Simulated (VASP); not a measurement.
VASP runs on PtAl₂ (fluorite) share one base input (PBE GGA, plane waves, VASP's PBE PAW potentials (set 64)) and change the settings named in each case.

INCAR:
```
SYSTEM = PtAl2
PREC = Accurate
ENCUT = 400
EDIFF = 1E-6
NELM = 100
ALGO = Normal
LREAL = .FALSE.
LASPH = .TRUE.
ISMEAR = 1
SIGMA = 0.1
GGA = PE
LMAXMIX = 6
LWAVE = .FALSE.
LCHARG = .FALSE.
ISIF = 2
```

File KPOINTS:
```
Automatic mesh
0
Gamma
8 8 8
0 0 0
```

File POSCAR:
```
PtAl2
1
    0.0000000000     3.0347510000     2.9283470000
    3.0015010000     0.0000000000     2.9283470000
    3.0015010000     3.0347510000     0.0000000000
Al Pt
2 1
Direct
  0.2500000000   0.2500000000   0.2500000000
  0.7500000000   0.7500000000   0.7500000000
 -0.0150700000   0.0150700000   0.0150700000
```

POTCAR, in this order: Al Pt (PBE.64 set). Program: vasp_std.

| change | E(σ→0) (eV/atom) | pressure (GPa) | largest force (eV/Å) | −TS (eV) |
|---|---|---|---|---|
| base run | -5.3991 | -1.62 | 0.682 | -0.0001 |
| GGA removed, LMIXTAU = .TRUE., METAGGA = SCAN | -29.7117 | -7.34 | 0.715 | -0.0008 |
| IVDW = 12 | -5.8122 | -5.57 | 0.680 | -0.0001 |
| IVDW = 13 | -5.8193 | -5.34 | 0.678 | -0.0001 |
| GGA = 91 | -5.3946 | -1.16 | 0.685 | -0.0001 |
| IVDW = 11 | -5.7278 | -5.69 | 0.671 | -0.0001 |
| GGA = AM | -5.6917 | -5.05 | 0.664 | -0.0002 |
 Energies of different potentials or functionals have different zeros. Unless said otherwise, spin-orbit coupling is left out, though it shifts the bands of the heavy elements here.

Left out are runs that ran out of time, are held back, or changed the cell or the kind of run, fixed moments of cells without a moment, rows past the twelfth, gaps on odd meshes, pressures of charged cells and columns that move by less than the noise.

The compound is PtAl2 in the fluorite structure. The cell was not relaxed at this level, it is distorted from the ideal structure.
